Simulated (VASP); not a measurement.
Here is the system:

```xyz
2
Lattice="1.3589 -2.3537 0.0000 1.3589 2.3537 0.0000 0.0000 0.0000 4.3536" Properties=species:S:1:pos:R:3 pbc="T T T"
Tc     1.3589     0.7846     1.0884
Tc     1.3589    -0.7846     3.2652
```

These are PBEsol GGA, VASP's PBE PAW potentials (set 64) (plane waves; VASP) values and carry that method's errors. Settings: 480 eV cut-off, 18×18×10 Γ-centred mesh, first-order Methfessel-Paxton smearing of 0.10 eV, potentials Tc_pv.

Each row applies one change to this cell, which was relaxed at other settings and keeps the small stress of the first row; at a fixed cut-off the stress holds a Pulay part, so it need not integrate to ΔE exactly. Stress is in GPa, positive when the cell is compressed.

```
change                                    ΔE (meV/atom)     σxx     σyy     σzz  largest shear component, with its sign (GPa)  largest force (eV/Å)
----------------------------------------  -------------  ------  ------  ------  --------------------------------------------  --------------------
none                                                0.0    0.91    0.91    0.35                                          0.00                 0.000
biaxial strain of +0.5 % in the xy plane            0.4   -2.90   -2.90   -1.73                                          0.00                 0.000
biaxial strain of -0.5 % in the xy plane            3.0    5.01    5.01    2.42                                          0.00                 0.000
biaxial strain of +1.0 % in the xy plane            4.0   -6.49   -6.49   -3.74                                          0.00                 0.000
biaxial strain of -1.0 % in the xy plane            9.6    9.42    9.42    4.48                                          0.00                 0.000
biaxial strain of +1.5 % in the xy plane           10.8   -9.91   -9.91   -5.59                                          0.00                 0.000
biaxial strain of -1.5 % in the xy plane           20.1   14.06   14.06    6.68                                          0.00                 0.000
biaxial strain of +2.0 % in the xy plane           20.5  -13.17  -13.17   -7.26                                          0.00                 0.000
biaxial strain of -2.0 % in the xy plane           34.6   18.93   18.93    9.05                                          0.00                 0.000
biaxial strain of +2.5 % in the xy plane           33.2  -16.26  -16.26   -8.83                                          0.00                 0.000
biaxial strain of -2.5 % in the xy plane           53.3   24.08   24.08   11.51                                          0.00                 0.000
biaxial strain of +3.0 % in the xy plane           48.7  -19.14  -19.14  -10.37                                          0.00                 0.000
biaxial strain of -3.0 % in the xy plane           76.4   29.56   29.56   14.02                                          0.00                 0.000
```

Failed runs are left out, and for metals the shear rows, which the mesh's noise covers.

The compound is Tc in the hcp structure.
